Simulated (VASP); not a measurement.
Here is the system:

```xyz
12
Lattice="3.6806 0.0000 0.0000 0.0000 3.6806 0.0000 0.0000 0.0000 30.7468" Properties=species:S:1:pos:R:3 pbc="T T T"
Sr     0.0000     1.8403     8.8669
Sr     1.8403     0.0000    11.4695
Sr     0.0000     1.8403    14.0721
Sr     1.8403     0.0000    16.6747
Sr     0.0000     1.8403    19.2773
Sr     1.8403     0.0000    21.8799
O      0.0000     1.8403    11.4695
O      1.8403     0.0000     8.8669
O      0.0000     1.8403    16.6747
O      1.8403     0.0000    14.0721
O      0.0000     1.8403    21.8799
O      1.8403     0.0000    19.2773
```

Computed with PBE GGA, VASP's PBE PAW potentials (set 64) (plane waves; VASP). Run with PREC = Normal, EDIFF = 1E-5, 450 eV cut-off, 6×6×1 Γ-centred mesh, Gaussian smearing of 0.050 eV, potentials Sr_sv O.

Problem. The ions are relaxed. Predict the relaxed structure.

Solution. 
```xyz
12
Lattice="3.6806 0.0000 0.0000 0.0000 3.6806 0.0000 0.0000 0.0000 30.7468" Properties=species:S:1:pos:R:3 pbc="T T T"
Sr     0.0000     1.8403     8.8767
Sr     1.8403     3.6806    11.4472
Sr     0.0000     1.8403    14.0659
Sr     1.8403     0.0000    16.6809
Sr     3.6806     1.8403    19.2996
Sr     1.8403     0.0000    21.8701
O      0.0000     1.8403    11.4181
O      1.8403     3.6806     8.9358
O      3.6806     1.8403    16.6661
O      1.8403     0.0000    14.0807
O      0.0000     1.8403    21.8110
O      1.8403     0.0000    19.3288
```

Problem. How much energy does the relaxation gain?

Solution. The energy (σ→0) changes by -3.2 meV/atom, in 8 ionic steps.

The cell is a thin slab with vacuum, built from SrO (rock salt): (100) face.
